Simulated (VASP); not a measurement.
Consider the following.

```yaml
crystal:
  lattice:
    - [-1.49214, 1.49214, 1.49214]
    - [1.49214, -1.49214, 1.49214]
    - [1.49214, 1.49214, -1.49214]
  atoms:
    - { symbol: V, position: [0.00000, 0.00000, 0.00000] }
```

All values below come from LDA (Ceperley-Alder, Perdew-Zunger), VASP's LDA PAW potentials (set 64) (plane waves; VASP). Settings: 520 eV cut-off, 17×17×17 Γ-centred mesh, first-order Methfessel-Paxton smearing of 0.10 eV, potentials V_sv.

### Question
The job: V (bcc), 1 atom, LDA, static run, 520 eV, 17×17×17 Γ-centred mesh. Roughly how much core time does it take on a busy server core?

### Answer
About 7 core-seconds (one run on a shared machine, a rough figure). It had 165 irreducible k-points, 10 bands, up to 370 plane waves and 11 electronic steps.

The compound is V in the bcc structure. This cell is one point of a volume scan, at 1.06 of the reference volume.
